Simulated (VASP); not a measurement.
# CuI (Marshite): the band gap up a ladder of functionals, part 4 of 8

How does the gap of CuI (Marshite) depend on the functional? LASPH is on for some levels and off for others; the table marks which. The start is a cell from a database of measured crystal structures.

VASP 6.6.1, plane waves and PAW; the level of theory is named at each step.

Still holding for the runs below: Spin-orbit coupling is off here; it can split and shift levels that hold much weight on I by tenths of an eV or more.

So far, least gap on mesh and path (eV): step 2 (bands, level LDA, k 4×4×4) 0.978; step 3 (bands, level PBE, k 4×4×4) 1.14; step 4 (bands, level r2SCAN, k 4×4×4) 1.61; step 5 (bands, level TB-mBJ, k 4×4×4) 2.20; step 6 (bands, level BLYP, k 4×4×4) 1.21.

The database entry behind the starting cell differs from later determinations by our own check (about 0.15 % long (mineral sample)), so it need not match the best structure at ambient conditions.

### Step 8. Bands with HSE06, k 4×4×4

This step: HSE06; plane waves and PAW (Cu, I) (VASP 6.6.1).

HSE06 mixes in a quarter of exact exchange at short range, at far higher cost; in semiconductors this cures much of the gap error, while metals seldom gain.

Input file INCAR:

```
SYSTEM = CuI
PREC = Accurate
ENCUT = 400
EDIFF = 1E-06
NELM = 100
ISMEAR = 0
SIGMA = 0.02
LREAL = .FALSE.
ALGO = Normal
LHFCALC = .TRUE.
AEXX = 0.25
GGA = PE
HFSCREEN = 0.2
LASPH = .TRUE.
NBANDS = 15
PRECFOCK = Fast
LORBIT = 11
LWAVE = .FALSE.
LCHARG = .FALSE.
KPAR = 4
```

Input file POSCAR:

```
CuI
1.0
    0.0000000000      3.0315000000      3.0315000000
    3.0315000000      0.0000000000      3.0315000000
    3.0315000000      3.0315000000      0.0000000000
Cu I
1 1
Direct
    0.2500000000      0.2500000000      0.2500000000
    0.0000000000      0.0000000000      0.0000000000
```

Input file KPOINTS:

```
Automatic mesh
0
Gamma
4 4 4
0 0 0
```

Input file KPOINTS_OPT:

```
Line mode
6
Line-mode
Reciprocal
  0.00000000   0.00000000   0.00000000 GAMMA
  0.50000000   0.00000000   0.50000000 X

  0.50000000   0.00000000   0.50000000 X
  0.50000000   0.25000000   0.75000000 W

  0.50000000   0.25000000   0.75000000 W
  0.37500000   0.37500000   0.75000000 K

  0.37500000   0.37500000   0.75000000 K
  0.00000000   0.00000000   0.00000000 GAMMA

  0.00000000   0.00000000   0.00000000 GAMMA
  0.50000000   0.50000000   0.50000000 L

  0.50000000   0.50000000   0.50000000 L
  0.62500000   0.25000000   0.62500000 U

  0.62500000   0.25000000   0.62500000 U
  0.50000000   0.25000000   0.75000000 W

  0.50000000   0.25000000   0.75000000 W
  0.50000000   0.50000000   0.50000000 L

  0.50000000   0.50000000   0.50000000 L
  0.37500000   0.37500000   0.75000000 K

  0.62500000   0.25000000   0.62500000 U
  0.50000000   0.00000000   0.50000000 X
```

The projector-augmented-wave data sets are Cu and I (PBE family, release 64).

The run starts from files that an earlier step left in the folder.

Run with:

```console
$ mpirun -np 4 vasp_std
```

Numbers of over 12 decimals in the logs are rounded to 6 here.

Log:

```text
[banner, memory and clock lines left out]
running    4 mpi-ranks, on    1 nodes
[...]
LDA part: xc-table for (Slater+PW92), standard interpolation
 found WAVECAR, reading the header
 POSCAR, INCAR and KPOINTS ok, starting setup
[...]
reading WAVECAR
 the WAVECAR file was read successfully
 initial charge from wavefunction
 entering main loop
       N       E                     dE             d eps       ncg     rms          rms(c)
DAV:   1    -0.651011324259E+01   -0.65101E+01   -0.71127E-01   337   0.323E+01    0.275E+00
DAV:   2    -0.643801501246E+01    0.72098E-01   -0.60737E-01   296   0.286E+01    0.265E+00
DAV:   3    -0.644882971881E+01   -0.10815E-01   -0.36419E-02   332   0.208E+00    0.178E+00
DAV:   4    -0.644788718113E+01    0.94254E-03   -0.63208E-03   310   0.286E+00    0.108E+00
[...]
DAV:   8    -0.644779991363E+01    0.39960E-05   -0.24565E-06   268   0.115E-02    0.143E-01
DAV:   9    -0.644779860795E+01    0.13057E-05   -0.69411E-07   211   0.176E-02    0.845E-02
DAV:  10    -0.644779830238E+01    0.30557E-06   -0.52976E-07   218   0.634E-03
   1 F= -.64477983E+01 E0= -.64477983E+01  d E =-.544874E-21
 Start KPOINTS_OPT (optional k-point list driver)
k-point batch [1-8\60]
       N       E                     dE             ncg
DAV:   1     0.873782017102E+03   -0.18251E+04      240
DAV:   2    -0.764818714440E+01   -0.88143E+03      240
DAV:   3    -0.723869521540E+02   -0.64739E+02      331
DAV:   4    -0.746753597863E+02   -0.22884E+01      310
DAV:   5    -0.747605920930E+02   -0.85232E-01      394
DAV:   6    -0.747620989107E+02   -0.15068E-02      353
DAV:   7    -0.747621181203E+02   -0.19210E-04      394
DAV:   8    -0.747621183516E+02   -0.23126E-06      274
[...]
k-point batch [57-60\60]
       N       E                     dE             ncg
DAV:   1     0.251411148943E+04   -0.17407E+04      120
DAV:   2     0.209530022283E+04   -0.41881E+03      120
DAV:   3     0.206635606598E+04   -0.28944E+02      176
DAV:   4     0.206546871395E+04   -0.88735E+00      169
DAV:   5     0.206543284543E+04   -0.35869E-01      201
DAV:   6     0.206543239951E+04   -0.44592E-03      169
DAV:   7     0.206543239327E+04   -0.62400E-05      208
DAV:   8     0.206543239318E+04   -0.87173E-07      144
```

Run time: 82 s. Hardware: 4 MPI ranks of Intel Xeon 6975P-C (Granite Rapids), shared host; peak memory 1 GiB.

From OUTCAR (step 8):

```text
 POSITION                                       TOTAL-FORCE (eV/Angst)
 -----------------------------------------------------------------------------------
      1.51575      1.51575      1.51575         0.000000     -0.000000     -0.000000
      0.00000      0.00000      0.00000        -0.000000      0.000000      0.000000
 -----------------------------------------------------------------------------------
    total drift:                               -0.000292     -0.000230     -0.000178

  FREE ENERGIE OF THE ION-ELECTRON SYSTEM (eV)
  ---------------------------------------------------
  free  energy   TOTEN  =        -6.4477983024 eV

  energy  without entropy=       -6.4477983024  energy(sigma->0) =       -6.44779830

[... 1 part as in an earlier step ...]

[... 2 further parts left out ...]
[key lines of the parts left out:]
E-fermi :   3.5969
```

The k-mesh is coarse for exact exchange; levels may shift by about 0.1 eV on a finer one.

The electronic bands at the labelled points (eV, zero at the valence-band top; v1 is the highest filled band, c1 the lowest empty one):

```
          point     v4     v3     v2     v1    c1    c2     c3     c4
              Γ  -2.48   0.00   0.00   0.00  2.61  6.32   6.32   6.32
0.60 of the way  -2.43  -1.65  -1.35  -1.35  4.39  4.79   8.69   9.03
              X  -2.40  -2.28  -1.94  -1.94  3.91  4.28  10.89  11.59
0.60 of the way  -2.44  -2.37  -2.12  -1.74  4.91  5.23   8.94   8.98
              W  -2.39  -2.37  -2.24  -1.69  5.91  6.16   7.54   7.72
0.40 of the way  -2.45  -2.31  -2.16  -1.66  5.25  6.13   7.97   8.33
              K  -2.46  -2.31  -2.00  -1.58  4.42  6.09   9.04   9.45
0.60 of the way  -2.47  -1.44  -0.94  -0.29  4.28  6.11   6.88   7.12
              Γ  -2.48   0.00   0.00   0.00  2.61  6.32   6.32   6.32
0.40 of the way  -2.49  -1.31  -0.31  -0.31  3.67  6.48   6.79   6.79
              L  -2.46  -2.41  -0.83  -0.83  3.61  6.83   6.83   8.84
0.40 of the way  -2.47  -2.37  -1.35  -1.03  4.40  6.28   7.42   8.86
              U  -2.46  -2.31  -2.00  -1.58  4.42  6.09   9.04   9.45
0.40 of the way  -2.46  -2.30  -2.07  -1.63  4.82  6.11   8.43   8.74
              W  -2.39  -2.37  -2.24  -1.69  5.91  6.16   7.54   7.72
0.40 of the way  -2.47  -2.32  -1.83  -1.38  5.33  5.94   7.63   9.07
              L  -2.46  -2.41  -0.83  -0.83  3.61  6.83   6.83   8.84
0.40 of the way  -2.47  -2.37  -1.35  -1.03  4.40  6.28   7.42   8.86
              K  -2.46  -2.31  -2.00  -1.58  4.42  6.09   9.04   9.45
      jump to U  -2.46  -2.31  -2.00  -1.58  4.42  6.09   9.04   9.45
0.60 of the way  -2.42  -2.35  -1.95  -1.87  4.07  4.58  10.29  10.91
              X  -2.40  -2.28  -1.94  -1.94  3.91  4.28  10.89  11.59
```

Of the projections kept (Cu, I), the largest for each band there, as a share of the weight inside these atoms' spheres; weight between the spheres isn't counted:

| point | v4 | v3 | v2 | v1 | c1 | c2 | c3 | c4 |
| --- | --- | --- | --- | --- | --- | --- | --- | --- |
| Γ | Cu 1.00 | Cu 0.56 | Cu 0.56 | Cu 0.56 | Cu 0.54 | Cu 0.58 | Cu 0.58 | Cu 0.58 |
| X | Cu 1.00 | Cu 0.97 | Cu 0.85 | Cu 0.85 | Cu 0.61 | Cu 0.67 | I 0.75 | I 0.53 |
| W | Cu 0.90 | Cu 0.99 | Cu 0.99 | Cu 0.89 | I 0.66 | Cu 0.51 | Cu 0.56 | I 0.61 |
| K | Cu 1.00 | Cu 0.98 | Cu 0.93 | Cu 0.78 | Cu 0.63 | I 0.55 | I 0.69 | I 0.62 |
| Γ | Cu 1.00 | Cu 0.56 | Cu 0.56 | Cu 0.56 | Cu 0.54 | Cu 0.58 | Cu 0.58 | Cu 0.58 |
| L | Cu 1.00 | Cu 0.99 | Cu 0.64 | Cu 0.64 | Cu 0.64 | Cu 0.52 | Cu 0.52 | I 0.73 |

The gap is 2.61 eV, direct at Γ. Against LDA that is +1.63 eV; this run took 10 times the core time, on fewer points of the path.

(Part 4 of 8 ends here.)

[Lines on the potential files, build, host, timing and source positions are cut from VASP's logs without a mark.]

[Logs are printed without paths, hosts, clocks, repeated set-up lines and the standing remarks that a program may print on its own settings, such as how far it seeks lower states.]

[Hosts, paths, dates, database ids (printed as entryN), source tags and the programs' standing remarks are cut or masked in the printed files.]

[A measured line is paired with the nearest computed mode of its activity, which favours agreement.]

[In band tables of VASP the shares of atoms and orbitals are scaled to a sum of 1 inside the atoms' spheres.]
